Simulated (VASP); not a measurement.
# TePd (F-43m) in VASP: notebook

The runs below take TePd through relaxation of cell and atoms, single point, with PBEsol+U, PBEsol.

All numbers are computed with VASP 6.6.1; they aren't measurements. Logs are shortened: lines on timing, memory, paths and dates and some standing lists are left out, and cuts for length are marked.

### 1 The cell of the first run

Symmetry: F-43m, No. 216, cubic system. The conventional cell has a = 6.022 Å, b = 6.022 Å, c = 6.022 Å, α = 90.00°, β = 90.00°, γ = 90.00°. Pd (site symmetry -43m) has 4 Te at 2.61 Å within 3.4 Å. Te (site symmetry -43m) has 4 Pd at 2.61 Å within 3.4 Å.

### 2 Relaxation of cell and atoms, PBEsol+U

Contents of INCAR:

```
SYSTEM = TePd
  PREC = Accurate
  ENCUT = 500
  EDIFF = 1E-7
  ISMEAR = -1
  SIGMA = 0.1
  LREAL = .False.
  LASPH = .True.
  NELM = 200
  ALGO = Normal
  ISIF = 3
  LWAVE = .False.
  LCHARG = .False.
  LMAXMIX = 4
  LDAU = .True.
  LDAUTYPE = 2
  LDAUL = 2 -1
  LDAUU = 8 0
  LDAUJ = 0 0
  LDAUPRINT = 1
  GGA = PS
  IBRION = 2
  NSW = 60
  EDIFFG = -0.01
  GGA_COMPAT = .False.
  NELMIN = 4
```

Contents of KPOINTS:

```
Automatic mesh
0
Gamma
  5 5 5
  0 0 0
```

Contents of POSCAR:

```
TePd
1.0
    0.0000000000      3.0112392700      3.0112392700
    3.0112392700      0.0000000000      3.0112392700
    3.0112392700      3.0112392700      0.0000000000
Pd Te
1 1
Direct
    0.0000000000      0.0000000000      0.0000000000
    0.2500000000      0.2500000000      0.2500000000
```

Potentials or basis: VASP PAW PBE potentials, release 64 (Pd, Te).

Run with:

```sh
$ cat potpaw_PBE.64/Pd/POTCAR potpaw_PBE.64/Te/POTCAR > POTCAR
$ mpirun -np 1 vasp_std > vasp.out
```

OUTCAR:

```text
SYSTEM = TePd
   PREC = Accurate
   ENCUT = 500
   EDIFF = 1E-7
   ISMEAR = -1
   LREAL = .False.
   LASPH = .True.
   NELM = 200
   ISIF = 3
   GGA = PS
   IBRION = 2
   NSW = 60
   EDIFFG = -0.01
   NELMIN = 4

 ion  position               nearest neighbor table
   1  0.000  0.000  0.000-   2 2.61   2 2.61   2 2.61   2 2.61
   2  0.250  0.250  0.250-   1 2.61   1 2.61   1 2.61   1 2.61

  LATTYP: Found a face centered cubic cell.
 ALAT       =     6.0224785400

  Lattice vectors:

 A1 = (   0.0000000000,   3.0112392700,   3.0112392700)
 A2 = (   3.0112392700,   0.0000000000,   3.0112392700)
 A3 = (   3.0112392700,   3.0112392700,   0.0000000000)

Analysis of symmetry for initial positions (statically):
=====================================================================
 Subroutine PRICEL returns:
 Original cell was already a primitive cell.

 Routine SETGRP: Setting up the symmetry group for a
 face centered cubic supercell.

 Subroutine GETGRP returns: Found 24 space group operations
 (whereof 24 operations were pure point group operations)
 out of a pool of 48 trial point group operations.

The static configuration has the point symmetry T_d .

Analysis of symmetry for dynamics (positions and initial velocities):
=====================================================================
 Subroutine PRICEL returns:
 Original cell was already a primitive cell.

 Routine SETGRP: Setting up the symmetry group for a
 face centered cubic supercell.

 Subroutine GETGRP returns: Found 24 space group operations
 (whereof 24 operations were pure point group operations)
 out of a pool of 48 trial point group operations.

The dynamic configuration has the point symmetry T_d .

 Subroutine INISYM returns: Found 24 space group operations
 (whereof 24 operations are pure point group operations),
 and found     1 'primitive' translations

----------------------------------------------------------------------------------------

                                     Primitive cell

  volume of cell :      54.6092

  direct lattice vectors                    reciprocal lattice vectors
     0.000000000  3.011239270  3.011239270    -0.166044593  0.166044593  0.166044593
[... 114 lines left out ...]

 number of electron      15.9999997 magnetization

 Free energy of the ion-electron system (eV)
  ---------------------------------------------------
  ext. energy  EPLUGINS =         0.00000000
  ---------------------------------------------------
  free energy    TOTEN  =        -6.47057142 eV

  energy without entropy =       -6.40905732  energy(sigma->0) =       -6.43981437

 E-fermi :   4.7423     XC(G=0):  -9.7102

 val. band max:        4.6192581870   @ k =   0.2000   0.0000   0.0000
 cond. band min:       4.7743950850   @ k =   0.4000   0.2000   0.0000
 fundamental gap:      0.1551368980
 Fermi energy:         4.7423270642

 k-point     1 :       0.0000    0.0000    0.0000
  band No.  band energies     occupation
      1      -6.8704      2.00000
      2      -0.8451      2.00000
      3      -0.8451      2.00000
      4      -0.8451      2.00000
      5       0.1737      2.00000
      6       0.1737      2.00000
      7       6.7119      0.00000
      8       6.7119      0.00000
      9       6.7119      0.00000
     10       8.3312      0.00000
     11      11.7759      0.00000
     12      11.7759      0.00000
[... 306 lines left out ...]
  FREE ENERGIE OF THE ION-ELECTRON SYSTEM (eV)
  ---------------------------------------------------
  free  energy   TOTEN  =        -6.7356248385 eV

  energy  without entropy=       -6.6797410796  energy(sigma->0) =       -6.70768296

atom =   1  type =  1  l = 2

 onsite density matrix

spin component  1

  0.9937  0.0000 -0.0000  0.0000  0.0000
  0.0000  0.9937 -0.0000 -0.0000  0.0000
 -0.0000 -0.0000  1.0080 -0.0000 -0.0000
  0.0000 -0.0000 -0.0000  0.9937 -0.0000
  0.0000  0.0000 -0.0000 -0.0000  1.0080

spin component  2

  0.9937  0.0000 -0.0000  0.0000  0.0000
  0.0000  0.9937 -0.0000 -0.0000  0.0000
 -0.0000 -0.0000  1.0080 -0.0000 -0.0000
  0.0000 -0.0000 -0.0000  0.9937 -0.0000
  0.0000  0.0000 -0.0000 -0.0000  1.0080

 occupancies and eigenvectors

  o =  0.9937  v =  0.0000 -0.0961 -0.0000  0.9954  0.0000  0.0000  0.0000  0.0000  0.0000  0.0000      0.0000  0.0000  0.0000  0.0000  0.0000  0.0000  0.0000  0.0000  0.0000  0.0000
  o =  0.9937  v =  0.0000  0.0000  0.0000  0.0000  0.0000  0.0000 -0.0961 -0.0000  0.9954  0.0000      0.0000  0.0000  0.0000  0.0000  0.0000  0.0000  0.0000  0.0000  0.0000  0.0000
  o =  0.9937  v =  0.0000  0.0000  0.0000  0.0000  0.0000  1.0000  0.0000  0.0000  0.0000  0.0000      0.0000  0.0000  0.0000  0.0000  0.0000  0.0000  0.0000  0.0000  0.0000  0.0000
  o =  0.9937  v =  1.0000  0.0000  0.0000  0.0000  0.0000  0.0000  0.0000  0.0000  0.0000  0.0000      0.0000  0.0000  0.0000  0.0000  0.0000  0.0000  0.0000  0.0000  0.0000  0.0000
  o =  0.9937  v =  0.0000 -0.9954  0.0000 -0.0961 -0.0000  0.0000  0.0000  0.0000  0.0000  0.0000      0.0000  0.0000  0.0000  0.0000  0.0000  0.0000  0.0000  0.0000  0.0000  0.0000
  o =  0.9937  v =  0.0000  0.0000  0.0000  0.0000  0.0000  0.0000 -0.9954  0.0000 -0.0961 -0.0000      0.0000  0.0000  0.0000  0.0000  0.0000  0.0000  0.0000  0.0000  0.0000  0.0000
  o =  1.0080  v =  0.0000 -0.0000 -0.3086  0.0000 -0.9512  0.0000  0.0000  0.0000  0.0000  0.0000      0.0000  0.0000  0.0000  0.0000  0.0000  0.0000  0.0000  0.0000  0.0000  0.0000
  o =  1.0080  v =  0.0000  0.0000  0.0000  0.0000  0.0000  0.0000 -0.0000 -0.3086  0.0000 -0.9512      0.0000  0.0000  0.0000  0.0000  0.0000  0.0000  0.0000  0.0000  0.0000  0.0000
  o =  1.0080  v =  0.0000  0.0000  0.0000  0.0000  0.0000  0.0000 -0.0000 -0.9512 -0.0000  0.3086      0.0000  0.0000  0.0000  0.0000  0.0000  0.0000  0.0000  0.0000  0.0000  0.0000
  o =  1.0080  v =  0.0000 -0.0000 -0.9512 -0.0000  0.3086  0.0000  0.0000  0.0000  0.0000  0.0000      0.0000  0.0000  0.0000  0.0000  0.0000  0.0000  0.0000  0.0000  0.0000  0.0000

--------------------------------------- Ionic step        6  -------------------------------------------

 number of electron      15.9999998 magnetization

 Free energy of the ion-electron system (eV)
  ---------------------------------------------------
  ext. energy  EPLUGINS =         0.00000000
  ---------------------------------------------------
  free energy    TOTEN  =        -6.73566335 eV

  energy without entropy =       -6.67979670  energy(sigma->0) =       -6.70773002

 E-fermi :   6.7024     XC(G=0): -10.4753

 val. band max:        6.6168245650   @ k =   0.2000   0.0000   0.0000
 cond. band min:       6.7355421587   @ k =   0.4000   0.2000   0.0000
 fundamental gap:      0.1187175936
 Fermi energy:         6.7023570910

 k-point     1 :       0.0000    0.0000    0.0000
  band No.  band energies     occupation
      1      -5.7443      2.00000
      2      -0.1617      2.00000
      3      -0.1617      2.00000
      4      -0.1617      2.00000
      5       1.2115      2.00000
      6       1.2115      2.00000
      7       9.1350      0.00000
      8       9.1350      0.00000
      9       9.1350      0.00000
     10      10.8380      0.00000
     11      13.8865      0.00000
     12      13.8865      0.00000
[... 162 lines left out ...]
  FREE ENERGIE OF THE ION-ELECTRON SYSTEM (eV)
  ---------------------------------------------------
  free  energy   TOTEN  =        -6.7356633465 eV

  energy  without entropy=       -6.6797966975  energy(sigma->0) =       -6.70773002

 reached required accuracy - stopping structural energy minimisation
```

OSZICAR:

```text
N       E                     dE             d eps       ncg     rms          rms(c)
DAV:   1     0.846324627423E+02    0.84632E+02   -0.65653E+03   240   0.108E+03
DAV:   2    -0.323425122559E+01   -0.87867E+02   -0.82384E+02   276   0.215E+02
DAV:   3    -0.619151397114E+01   -0.29573E+01   -0.29348E+01   284   0.448E+01
[... 69 lines left out ...]
DAV:   4    -0.673566284484E+01    0.68094E-05   -0.25779E-05   244   0.290E-02    0.148E-02
DAV:   5    -0.673566303523E+01   -0.19038E-06   -0.20038E-06   268   0.121E-02    0.145E-02
DAV:   6    -0.673566352292E+01   -0.48769E-06   -0.62682E-07   252   0.764E-03    0.619E-03
DAV:   7    -0.673566337986E+01    0.14306E-06   -0.28753E-07   200   0.590E-03    0.153E-03
DAV:   8    -0.673566334652E+01    0.33343E-07   -0.10021E-07   120   0.348E-03
   6 F= -.67356633E+01 E0= -.67077300E+01  d E =-.647708E-04
```

CONTCAR:

```text
TePd
   1.00000000000000
     0.0000000000000000    2.8597437447014213    2.8597437447014213
     2.8597437447014213   -0.0000000000000000    2.8597437447014213
     2.8597437447014213    2.8597437447014213    0.0000000000000000
  Pd              Te
     1     1
Direct
     0.0000000000000000    0.0000000000000000    1.0000000000000000
     0.2500000000000000    0.2500000000000000    0.2500000000000000

  0.00000000E+00  0.00000000E+00  0.00000000E+00
  0.00000000E+00  0.00000000E+00  0.00000000E+00
```

It took 30 s on 1 thread of Intel Xeon 8481C, shared host; peak memory 0.19 GiB.

Results:

```yaml
Free_energy: -6.7357 eV
Relaxed_volume: 23.39 Å³/atom
Relaxed_cell: a = 4.044 Å, b = 4.044 Å, c = 4.044 Å, α = 60.00°, β = 60.00°, γ = 60.00°
Space_group_after_relaxing_to_0.1_Å: F-43m (No. 216)
Energy_gained_by_relaxing: 132.5 meV/atom
Ionic_steps: 6
Pressure_after_relaxing: 0.0 GPa
Band_gap_on_the_k_mesh: zero (bands 8 and 9 overlap by 3.36 eV)
```

Step by step:
| step | energy change (eV) | largest force (eV/Å) | pressure (GPa) | volume (Å³) |
| --- | --- | --- | --- | --- |
| 1 | 0.0000 | 0.0000 | -9.18 | 54.61 |
| 2 | -0.1730 | 0.0000 | 8.87 | 43.16 |
| 3 | -0.2651 | 0.0000 | -0.08 | 46.82 |
| 4 | -0.2650 | 0.0000 | 0.20 | 46.67 |
| 5 | -0.2651 | 0.0000 | -0.15 | 46.86 |
| 6 | -0.2651 | 0.0000 | 0.00 | 46.77 |

Final structure:
```xyz
2
Lattice="0.0000 2.8597 2.8597 2.8597 0.0000 2.8597 2.8597 2.8597 0.0000" Properties=species:S:1:pos:R:3 pbc="T T T"
Pd    2.8597    2.8597    0.0000
Te    1.4299    1.4299    1.4299
```

Eigenvalues of the final occupation matrices:
| site | spin | trace | eigenvalues |
| --- | --- | --- | --- |
| site 1 d | 1 | 5.00 | 0.99 0.99 0.99 1.01 1.01 |
| site 1 d | 2 | 5.00 | 0.99 0.99 0.99 1.01 1.01 |

Caveat: the k points lie up to 0.38 Å⁻¹ apart in the final cell, too coarse for converged energies and pressures of a metal; the PAW data sets were made with another functional, which shifts forces and pressure a little; spin-orbit coupling is left out, which moves the levels of the heavy elements; U without spin polarisation on a metal has little footing; the U is typed as a test and isn't derived for this compound.

(Part 1 of 2 ends here.)

The gap in the log of VASP goes by the Fermi energy; the results here count the filled bands.